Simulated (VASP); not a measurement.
A 62-atom supercell of GaP (zinc blende) holds Ga vacancy with a neighbouring P vacancy in charge state -2. It is relaxed twice, with the total moment held at 0 and at 2 μB. Level of theory: PBE GGA, VASP's PBE PAW potentials (set 64) (plane waves; VASP 6.6.1). Run with PREC = Normal, LREAL = Auto, ISYM = 0, NELECT = 250.0, EDIFF = 1E-5, 400 eV cut-off, 1×1×1 Γ-centred mesh, Gaussian smearing of 0.050 eV, potentials Ga P.

The cell is charged, with a uniform compensating background. The supercell is sampled at Γ alone, which is coarse: total energies, pressure and levels can be off, energies of defects by several tenths of an eV.

Which spin state lies lower, and by how much?

The state with 0 μB lies lower, by 1.11 eV.

The cell is a supercell with a defect, built from GaP (zinc blende).
